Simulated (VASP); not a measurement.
Here is the system:

```yaml
crystal:
  lattice:
    - [0.00000, 3.09292, 3.09292]
    - [3.09292, 0.00000, 3.09292]
    - [3.09292, 3.09292, 0.00000]
  atoms:
    - { symbol: In, position: [0.00000, 0.00000, 0.00000] }
    - { symbol: As, position: [0.25000, 0.25000, 0.25000] }
```

Method: PBE GGA, VASP's PBE PAW potentials (set 64) (plane waves; VASP). Run with 480 eV cut-off, 10×10×10 Γ-centred mesh, first-order Methfessel-Paxton smearing of 0.10 eV, potentials In_d As.

Unless said otherwise, spin-orbit coupling is left out, though it shifts the bands of the heavy elements here.

Each row applies one change to this cell, which was relaxed at other settings and keeps the small stress of the first row; at a fixed cut-off the stress holds a Pulay part, so it need not integrate to ΔE exactly. Stress is in GPa, positive when the cell is compressed.

| change | ΔE (meV/atom) | σxx | σyy | σzz | largest shear component, with its sign (GPa) |
|---|---|---|---|---|---|
| none | 0.0 | 0.07 | 0.07 | 0.07 | 0.00 |
| biaxial strain of +1.5 % in the yz plane | ? | ? | ? | ? | ? |
| uniaxial strain of +1.0 % along x | 0.5 | -0.62 | -0.30 | -0.30 | 0.00 |
| isotropic strain of -1.0 % | ? | ? | ? | ? | ? |
| uniaxial strain of -0.5 % along x | 0.2 | 0.43 | 0.27 | 0.27 | 0.00 |
| uniaxial strain of +1.5 % along z | 1.2 | -0.47 | -0.47 | -0.97 | 0.00 |

**Question.** What belongs in the gaps?

**Answer.** 
- biaxial strain of +1.5 % in the yz plane, ΔE (meV/atom): 3.9
- biaxial strain of +1.5 % in the yz plane, σxx: -0.97
- biaxial strain of +1.5 % in the yz plane, σyy: -1.45
- biaxial strain of +1.5 % in the yz plane, σzz: -1.45
- biaxial strain of +1.5 % in the yz plane, largest shear component, with its sign (GPa): 0.00
- isotropic strain of -1.0 %, ΔE (meV/atom): 4.7
- isotropic strain of -1.0 %, σxx: 1.66
- isotropic strain of -1.0 %, σyy: 1.66
- isotropic strain of -1.0 %, σzz: 1.66
- isotropic strain of -1.0 %, largest shear component, with its sign (GPa): 0.00

Failed runs are left out, and for metals the shear rows, which the mesh's noise covers.

The compound is InAs in the zinc blende structure.
